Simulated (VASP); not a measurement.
These are PBE GGA, VASP's PBE PAW potentials (set 64) (plane waves; VASP) values and carry that method's errors.

The input files of a VASP run:

**KPOINTS**
```
k-points along high-symmetry lines
10
Line-mode
Reciprocal
  0.000000   0.000000   0.000000 ! GAMMA
  0.500000   0.000000   0.000000 ! M

  0.500000   0.000000   0.000000 ! M
  0.333333   0.333333   0.000000 ! K

  0.333333   0.333333   0.000000 ! K
  0.000000   0.000000   0.000000 ! GAMMA

  0.000000   0.000000   0.000000 ! GAMMA
  0.000000   0.000000   0.500000 ! A

  0.000000   0.000000   0.500000 ! A
  0.500000   0.000000   0.500000 ! L

  0.500000   0.000000   0.500000 ! L
  0.333333   0.333333   0.500000 ! H

  0.333333   0.333333   0.500000 ! H
  0.000000   0.000000   0.500000 ! A

  0.500000   0.000000   0.500000 ! L
  0.500000   0.000000   0.000000 ! M

  0.333333   0.333333   0.500000 ! H
  0.333333   0.333333   0.000000 ! K
```

File POSCAR:
```
HfS2
3.6487850
  0.5000000469  -0.8660254251   0.0000000000
  0.5000000469   0.8660254251   0.0000000000
  0.0000000000   0.0000000000   1.7830783533
Hf S
1 2
Cartesian
  0.0000000000   0.0000000000   0.0000000000
  0.5000000469   0.2886757191   0.3951044864
  0.5000000469  -0.2886757191   1.3879738669
```

**INCAR**
```
SYSTEM  =  HfS2
PREC  =  Accurate; ENCUT  =  520; LREAL  =  .False.
LASPH  =  .True.; ICHARG  =  11
EDIFF  =  1E-7; NELM  =  100; ALGO  =  Normal
LMAXMIX  =  6
ISMEAR  =  0; SIGMA  =  0.05
GGA  =  PE
LWAVE  =  .False.; LCHARG  =  .False.; LORBIT  =  11
```

POTCAR, in this order: Hf_pv S (PBE.64 set). Program: vasp_std. Read from the step before: CHGCAR.

What VASP printed:

File OSZICAR:
```
       N       E                     dE             d eps       ncg     rms          rms(c)
DAV:   1     0.924331603020E+02    0.92433E+02   -0.11084E+04  2804   0.128E+03
DAV:   2    -0.164036391560E+02   -0.10884E+03   -0.10688E+03  3556   0.252E+02
DAV:   3    -0.222668809043E+02   -0.58632E+01   -0.57608E+01  3680   0.514E+01
DAV:   4    -0.223623288354E+02   -0.95448E-01   -0.95412E-01  3576   0.744E+00
DAV:   5    -0.223648410451E+02   -0.25122E-02   -0.25115E-02  3871   0.107E+00
DAV:   6    -0.223649313953E+02   -0.90350E-04   -0.90347E-04  3795   0.196E-01
DAV:   7    -0.223649339637E+02   -0.25685E-05   -0.25682E-05  3936   0.280E-02
DAV:   8    -0.223649340778E+02   -0.11407E-06   -0.11421E-06  3245   0.514E-03
DAV:   9    -0.223649340828E+02   -0.49638E-08   -0.49551E-08  3275   0.107E-03
   1 F= -.22364934E+02 E0= -.22364934E+02  d E =-.197792E-11
```

### OUTCAR
```
 val. band max:        2.1389676411   @ k =   0.0000   0.0000   0.0000

 cond. band min:       3.3893349072   @ k =   0.5000   0.0000   0.5000



 k-point     1 :       0.0000    0.0000    0.0000
  band No.  band energies     occupation
      1     -28.5366      2.00000
      2     -28.4262      2.00000
      3     -28.4262      2.00000
      4     -10.6698      2.00000
      5      -9.1875      2.00000
      6      -2.1219      2.00000
      7      -0.4715      2.00000
      8      -0.4715      2.00000
      9       1.8235      2.00000
     10       2.1390      2.00000
     11       2.1390      2.00000
     12       4.2216      0.00000
     13       4.2216      0.00000
     14       4.8579      0.00000
     15       7.4980      0.00000

 k-point     2 :       0.0556    0.0000    0.0000
  band No.  band energies     occupation
      1     -28.5355      2.00000
      2     -28.4318      2.00000
      3     -28.4275      2.00000
      4     -10.6345      2.00000
      5      -9.1914      2.00000
      6      -2.0807      2.00000
      7      -0.5330      2.00000
      8      -0.4524      2.00000
      9       1.8665      2.00000
     10       1.8980      2.00000
     11       2.0449      2.00000
     12       4.2520      0.00000
     13       4.3376      0.00000
     14       4.9155      0.00000
     15       7.5548      0.00000

 k-point     3 :       0.1111    0.0000    0.0000
  band No.  band energies     occupation
      1     -28.5325      2.00000
      2     -28.4477      2.00000
      3     -28.4310      2.00000
      4     -10.5314      2.00000
      5      -9.2023      2.00000
      6      -1.9606      2.00000
      7      -0.6820      2.00000
      8      -0.3993      2.00000
      9       1.3171      2.00000
     10       1.8219      2.00000
     11       1.9615      2.00000
     12       4.2305      0.00000
     13       4.6220      0.00000
     14       5.0896      0.00000
     15       7.3088      0.00000

...
```

The density is held fixed in this step, so its total energy and stress have no physical meaning. Without a dispersion term in the relaxation, distances and binding between the weakly bound layers, chains or molecules are unreliable, and so is what depends on them. Unless said otherwise, spin-orbit coupling is left out, though it shifts the bands of the heavy elements here.

The compound is HfS2 in the 1T layered structure. It was relaxed first, which changed the volume by +12 %.
